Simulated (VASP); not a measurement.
A convergence study with VASP on ZrC (rock salt): a few settings are varied, all else stays as given below, so the limit is that of these other settings. The cell's lengths are 1 % over those of the tabulated start and one atom is moved, so it is off equilibrium.

```yaml
crystal:
  lattice:
    - [0.00000, 2.37350, 2.37350]
    - [2.37350, 0.00000, 2.37350]
    - [2.37350, 2.37350, 0.00000]
  atoms:
    - { symbol: Zr, position: [0.00000, 0.00000, 0.00000] }
    - { symbol: C, position: [0.48723, 0.51277, 0.51277] }
```

All values below come from PBE GGA, VASP's PBE PAW potentials (set 64) (plane waves; VASP). The last row used: LREAL = Auto, 700 eV cut-off, 11×11×11 Γ-centred mesh, first-order Methfessel-Paxton smearing of 0.10 eV, potentials Zr_sv C.

| setting | E (eV/atom) | pressure (GPa) | largest force (eV/Å) | plane waves |
|---|---|---|---|---|
| ENCUT = 400, LREAL = .FALSE., PREC = Normal | -9.7233 | -5.48 | 0.343 | 531 |
| ENCUT = 500, LREAL = .FALSE., PREC = Normal | -9.7200 | -4.59 | 0.342 | 690 |
| ENCUT = 600, LREAL = .FALSE., PREC = Normal | -9.7203 | -4.69 | 0.342 | 911 |
| ENCUT = 700, LREAL = .FALSE., PREC = Normal | -9.7211 | -4.69 | 0.342 | 1139 |
| ENCUT = 500, LREAL = .FALSE., PREC = Accurate | -9.7200 | -4.60 | 0.342 | 690 |
| ENCUT = 600, LREAL = .FALSE., PREC = Accurate | -9.7203 | -4.69 | 0.342 | 911 |
| ENCUT = 400, LREAL = Auto, PREC = Normal | -9.7234 | -5.47 | 0.344 | 531 |
| ENCUT = 500, LREAL = Auto, PREC = Normal | -9.7202 | -4.59 | 0.342 | 690 |
| ENCUT = 600, LREAL = Auto, PREC = Normal | -9.7194 | -4.11 | 0.341 | 911 |
| ENCUT = 700, LREAL = Auto, PREC = Normal | -9.7211 | -4.67 | 0.338 | 1139 |
| ENCUT = 400, LREAL = Auto, PREC = Accurate | [?] | [?] | 0.343 | 531 |
| ENCUT = 500, LREAL = Auto, PREC = Accurate | -9.7202 | -4.55 | 0.341 | 690 |
| ENCUT = 600, LREAL = Auto, PREC = Accurate | -9.7204 | -4.78 | 0.343 | 911 |
| ENCUT = 700, LREAL = Auto, PREC = Accurate | [?] | [?] | 0.342 | 1139 |

Task: What belongs in the gaps?

Result: 
- ENCUT = 700, LREAL = Auto, PREC = Accurate, E (eV/atom): -9.7213
- ENCUT = 700, LREAL = Auto, PREC = Accurate, pressure (GPa): -4.70
- ENCUT = 400, LREAL = Auto, PREC = Accurate, E (eV/atom): -9.7224
- ENCUT = 400, LREAL = Auto, PREC = Accurate, pressure (GPa): -5.49

Left out are rungs that failed or repeat a setting and relaxations that didn't move; long series are thinned to 24 rows.

The compound is ZrC in the rock salt structure. The cell was not relaxed at this level, it is distorted from the ideal structure.
